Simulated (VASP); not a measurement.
# AsRu (CsCl type) (Pm-3m) in VASP: notebook

The runs below take AsRu (CsCl type) through single point, relaxation of cell and atoms, with PBEsol.

Everything below comes from runs of VASP 6.6.1. Logs are shortened: lines on timing, memory, paths and dates and some standing lists are left out, and cuts for length are marked.

### Step 1. The cell of the first run

The structure is cubic, space group Pm-3m (No. 221). The conventional cell has a = 2.989 Å, b = 2.989 Å, c = 2.989 Å, α = 90.00°, β = 90.00°, γ = 90.00°. Within 3.4 Å of Ru (site symmetry m-3m) lie 8 As at 2.59 Å and 6 Ru at 2.99 Å. As (site symmetry m-3m) has 8 Ru at 2.59 Å and 6 As at 2.99 Å within 3.4 Å.

### Step 2. Single point, PBEsol (13.35 Å³/atom)

The input, INCAR:

```
ALGO     = Normal         # electronic algorithm
EDIFF    = 1E-7           # SCF threshold, eV
ENCUT    = 520            # plane-wave cutoff, eV
GGA      = PS             # functional
ISIF     = 2              # what is computed and relaxed
ISMEAR   = -1             # smearing method
LASPH    = True           # aspherical terms in the spheres
LCHARG   = False          # write CHGCAR
LREAL    = False          # projectors in reciprocal space
LWAVE    = False          # write WAVECAR
NBANDS   = 16             # bands
NELM     = 60             # most SCF steps
PREC     = Accurate       # precision mode
SIGMA    = 0.1            # smearing width, eV
```

The input, KPOINTS:

```
k-points
0
Gamma
  14 14 14
```

The input, POSCAR:

```
AsRu
1.0
    2.9888507965      0.0000000000      0.0000000000
    0.0000000000      2.9888507965      0.0000000000
    0.0000000000      0.0000000000      2.9888507965
Ru As
1 1
Direct
    0.0000000000      0.0000000000      0.0000000000
    0.5000000000      0.5000000000      0.5000000000
```

Potentials or basis: VASP PAW PBE potentials, release 64 (Ru_pv, As).

On the command line:

```bash
$ cat potpaw_PBE.64/Ru_pv/POTCAR potpaw_PBE.64/As/POTCAR > POTCAR
$ mpirun -np 1 vasp_std > vasp.out
```

OUTCAR:

```text
EDIFF = 1E-7
   ENCUT = 520
   GGA = PS
   ISIF = 2
   ISMEAR = -1
   LASPH = True
   LREAL = False
   NELM = 60
   PREC = Accurate

 ion  position               nearest neighbor table
   1  0.000  0.000  0.000-   2 2.59   2 2.59   2 2.59   2 2.59   2 2.59   2 2.59   2 2.59   2 2.59

   2  0.500  0.500  0.500-   1 2.59   1 2.59   1 2.59   1 2.59   1 2.59   1 2.59   1 2.59   1 2.59

  LATTYP: Found a simple cubic cell.
 ALAT       =     2.9888507965

  Lattice vectors:

 A1 = (   2.9888507965,   0.0000000000,   0.0000000000)
 A2 = (   0.0000000000,   2.9888507965,   0.0000000000)
 A3 = (   0.0000000000,   0.0000000000,   2.9888507965)

Analysis of symmetry for initial positions (statically):
=====================================================================
 Subroutine PRICEL returns:
 Original cell was already a primitive cell.

 Routine SETGRP: Setting up the symmetry group for a
 simple cubic supercell.

 Subroutine GETGRP returns: Found 48 space group operations
 (whereof 48 operations were pure point group operations)
 out of a pool of 48 trial point group operations.

The static configuration has the point symmetry O_h .

Analysis of symmetry for dynamics (positions and initial velocities):
=====================================================================
 Subroutine PRICEL returns:
 Original cell was already a primitive cell.

 Routine SETGRP: Setting up the symmetry group for a
 simple cubic supercell.

 Subroutine GETGRP returns: Found 48 space group operations
 (whereof 48 operations were pure point group operations)
 out of a pool of 48 trial point group operations.

The dynamic configuration has the point symmetry O_h .

 Subroutine INISYM returns: Found 48 space group operations
 (whereof 48 operations are pure point group operations),
 and found     1 'primitive' translations

----------------------------------------------------------------------------------------

                                     Primitive cell

  volume of cell :      26.7001

  direct lattice vectors                    reciprocal lattice vectors
     2.988850796  0.000000000  0.000000000     0.334576755  0.000000000  0.000000000
     0.000000000  2.988850796  0.000000000     0.000000000  0.334576755  0.000000000
     0.000000000  0.000000000  2.988850796     0.000000000  0.000000000  0.334576755

  length of vectors
     2.988850796  2.988850796  2.988850796     0.334576755  0.334576755  0.334576755

  position of ions in fractional coordinates (direct lattice)
     0.000000000  0.000000000  0.000000000
     0.500000000  0.500000000  0.500000000

  ion indices of the primitive-cell ions
   primitive index   ion index
                 1           1
                 2           2

----------------------------------------------------------------------------------------

 KPOINTS: k-points

Automatic generation of k-mesh.
 Grid dimensions read from file:
 generate k-points for:   14   14   14

 Generating k-lattice:

  Cartesian coordinates                     Fractional coordinates (reciprocal lattice)
     0.023898340  0.000000000  0.000000000     0.071428571  0.000000000  0.000000000
     0.000000000  0.023898340  0.000000000     0.000000000  0.071428571  0.000000000
     0.000000000  0.000000000  0.023898340     0.000000000  0.000000000  0.071428571

  Length of vectors
     0.023898340  0.023898340  0.023898340

  Shift w.r.t. Gamma in fractional coordinates (k-lattice)
     0.000000000  0.000000000  0.000000000

 Subroutine IBZKPT returns following result:
 ===========================================

 Found    120 irreducible k-points:

 Following reciprocal coordinates:
            Coordinates               Weight
  0.000000  0.000000  0.000000      1.000000
  0.071429  0.000000  0.000000      6.000000
  0.142857  0.000000  0.000000      6.000000
  0.214286  0.000000  0.000000      6.000000
  0.285714  0.000000  0.000000      6.000000
  0.357143  0.000000  0.000000      6.000000
[... 16 lines left out ...]
  0.285714  0.214286  0.000000     24.000000
  0.357143  0.214286  0.000000     24.000000
 [... further k-points ...]
   k-points           NKPTS =    120   k-points in BZ     NKDIM =    120   number of bands    NBANDS=     16
   number of dos      NEDOS =    301   number of ions     NIONS =      2
   total plane-waves  NPLWV =  13824
   dimension x,y,z NGX =    24 NGY =   24 NGZ =   24
   dimension x,y,z NGXF=    48 NGYF=   48 NGZF=   48
   ions per type =               1   1
   NGX,Y,Z   is equivalent  to a cutoff of  13.35, 13.35, 13.35 a.u.
   NGXF,Y,Z  is equivalent  to a cutoff of  26.70, 26.70, 26.70 a.u.
 SYSTEM =  unknown system
   PREC   = accura    normal or accurate (medium, high low for compatibility)
   ISTART =      0    job   : 0-new  1-cont  2-samecut
   ICHARG =      2    charge: 1-file 2-atom 10-const
   ISPIN  =      1    spin polarized calculation?
   LNONCOLLINEAR =      F non collinear calculations
   LSORBIT =      F    spin-orbit coupling
   LASPH  =      T    aspherical Exc in radial PAW
   ENCUT  =  520.0 eV  38.22 Ry    6.18 a.u.   5.56  5.56  5.56*2*pi/ulx,y,z
   NELM   =     60;   NELMIN=  2; NELMDL= -5     # of ELM steps
   EDIFF  = 0.1E-06   stopping-criterion for ELM
   LREAL  =      F    real-space projection
   EDIFFG = 0.1E-05   stopping-criterion for IOM
   NSW    =      0    number of steps for IOM
   IBRION =     -1    ionic relax: 0-MD 1-quasi-New 2-CG
   NFREE  =      0    steps in history (QN), initial steepest desc. (CG)
   ISIF   =      2    stress and relaxation
   ISYM   =      2    0-nonsym 1-usesym 2-fastsym
   POTIM  = 0.5000    time-step for ionic-motion
   TEBEG  =    0.0;   TEEND  =   0.0 temperature during run
   PSTRESS=    0.0 pullay stress
   NELECT =      19.0000    total number of electrons
   NUPDOWN=      -1.0000    fix difference up-down
   EMIN   =  10.00;   EMAX   =-10.00  energy-range for DOS
   EFERMI =   0.00;   METHOD = LEGACY
   ISMEAR =    -1;   SIGMA  =   0.10  broadening in eV -4-tet -1-fermi 0-gaus
   EFERMI_NEDOS =   21; number of points for ismear=-14 and -15
   IALGO  =     38    algorithm
   IMIX   =      4    mixing-type and parameters
     AMIX     =   0.40;   BMIX     =  1.00
     AMIX_MAG =   1.60;   BMIX_MAG =  1.00
  volume/ion in A,a.u.               =      13.35        90.09
  Fermi-wavevector in a.u.,A,eV,Ry     =   1.461577  2.761981 29.064878  2.136208
  Thomas-Fermi vector in A             =   2.577892
   LORBIT       =      0    0 simple, 1 ext, 2 COOP (PROOUT), +10 PAW based schemes
   GGA     = PS    functional components
   LHFCALC =     F    Hartree Fock is set to
   AEXX    =    0.0000 exact exchange contribution
   IVDW    =     0    specifies the selected vdW correction
   LEPSILON=     F    determine dielectric tensor
   LRPA    =     F    only Hartree local field effects (RPA)
 non-spin polarized calculation
  energy-cutoff  :      520.00
  volume of cell :       26.70
 maximum number of plane-waves:       739
 NGX is ok and might be reduce to    24
   NGX = 11   NGY = 11   NGZ = 11

 number of electron      18.9999993 magnetization

 Free energy of the ion-electron system (eV)
  ---------------------------------------------------
  ext. energy  EPLUGINS =         0.00000000
  ---------------------------------------------------
  free energy    TOTEN  =       -15.29916619 eV

  energy without entropy =      -15.23427397  energy(sigma->0) =      -15.26672008

 E-fermi :  12.3227     XC(G=0): -13.4047

 val. band max:       12.3092475238   @ k =   0.1429   0.0714   0.0714
 cond. band min:      12.3255557585   @ k =   0.2143   0.1429   0.0714
 fundamental gap:      0.0163082347
 Fermi energy:        12.3226627226

 k-point     1 :       0.0000    0.0000    0.0000
  band No.  band energies     occupation
      1     -30.7363      2.00000
      2     -30.7363      2.00000
      3     -30.7363      2.00000
      4      -3.4340      2.00000
      5       7.2917      2.00000
      6       7.2917      2.00000
[... 8 lines left out ...]
     15      22.0952      0.00000
     16      23.1430      0.00000

 k-point     2 :       0.0714    0.0000    0.0000
  band No.  band energies     occupation
      1     -30.7475      2.00000
      2     -30.7352      2.00000
      3     -30.7352      2.00000
      4      -3.3464      2.00000
      5       7.2441      2.00000
      6       7.3240      2.00000
[... 8 lines left out ...]
     15      22.4027      0.00000
     16      23.1432      0.00000

 k-point     3 :       0.1429    0.0000    0.0000
  band No.  band energies     occupation
      1     -30.7789      2.00000
      2     -30.7322      2.00000
      3     -30.7322      2.00000
      4      -3.0878      2.00000
      5       7.0024      2.00000
      6       7.4165      2.00000
[... 8 lines left out ...]
     15      23.1407      0.00000
     16      23.4678      0.00000

 k-point     4 :       0.2143    0.0000    0.0000
  band No.  band energies     occupation
      1     -30.8238      2.00000
      2     -30.7277      2.00000
      3     -30.7277      2.00000
      4      -2.6711      2.00000
      5       6.3782      2.00000
      6       7.5561      2.00000
[... 8 lines left out ...]
     15      23.1417      0.00000
     16      25.2295      0.00000
[... 324 lines left out ...]
 k-point    22 :       0.2143    0.2143    0.0000
  band No.  band energies     occupation
      1     -30.8166      2.00000
      2     -30.8109      2.00000
      3     -30.7198      2.00000
      4      -2.0100      2.00000
      5       6.4900      2.00000
      6       6.9736      2.00000
[... 8 lines left out ...]
     15      23.5318      0.00000
     16      24.8220      0.00000

 k-point    23 :       0.2857    0.2143    0.0000
  band No.  band energies     occupation
      1     -30.8627      2.00000
      2     -30.8078      2.00000
      3     -30.7153      2.00000
      4      -1.5488      2.00000
      5       5.7566      2.00000
      6       7.0912      2.00000
[... 8 lines left out ...]
     15      23.1417      0.00000
     16      24.7679      0.00000

 k-point    24 :       0.3571    0.2143    0.0000
  band No.  band energies     occupation
      1     -30.9062      2.00000
      2     -30.8026      2.00000
      3     -30.7112      2.00000
      4      -1.0427      2.00000
      5       4.9073      2.00000
      6       7.2946      2.00000
[... 8 lines left out ...]
     15      23.1413      0.00000
     16      24.6379      0.00000

 [... further k-points ...]
[... 5 lines left out ...]
  --------------------------------------------------------------------------------------
  -------------------------------------------------------------------------------------
  Total        2.2180764      2.2180764      2.2180764      0.0000000      0.0000000     -0.0000000
  in kB      133.0988754    133.0988754    133.0988754      0.0000000      0.0000000     -0.0000000
  external PRESSURE =     133.0988754 kB  Pullay stress =       0.0000000 kB

 VOLUME and BASIS-vectors are now :
 -----------------------------------------------------------------------------
  energy-cutoff  :      520.00
  volume of cell :       26.70
      direct lattice vectors                 reciprocal lattice vectors
     2.988850796  0.000000000  0.000000000     0.334576755  0.000000000  0.000000000
     0.000000000  2.988850796  0.000000000     0.000000000  0.334576755  0.000000000
     0.000000000  0.000000000  2.988850796     0.000000000  0.000000000  0.334576755

 POSITION                                       TOTAL-FORCE (eV/Angst)
 -----------------------------------------------------------------------------------
      0.00000      0.00000      0.00000         0.000000      0.000000      0.000000
      1.49443      1.49443      1.49443         0.000000      0.000000      0.000000
 -----------------------------------------------------------------------------------
    total drift:                                0.000000      0.000000      0.000000

  FREE ENERGIE OF THE ION-ELECTRON SYSTEM (eV)
  ---------------------------------------------------
  free  energy   TOTEN  =       -15.2991661854 eV

  energy  without entropy=      -15.2342739699  energy(sigma->0) =      -15.26672008
```

Run time: 55 s. Hardware: 1 thread of AMD EPYC 7R13, shared host; peak memory 0.15 GiB.

Results:

```
Free energy            : -15.2992 eV
Pressure               : 13.3 GPa
Band gap on the k mesh : zero (an odd number of electrons rules out a gap without spin polarisation)
```

Caveat: the cell stands under pressure; the PAW data sets were made with another functional, which shifts forces and pressure a little.

[end of part 1 of 2]
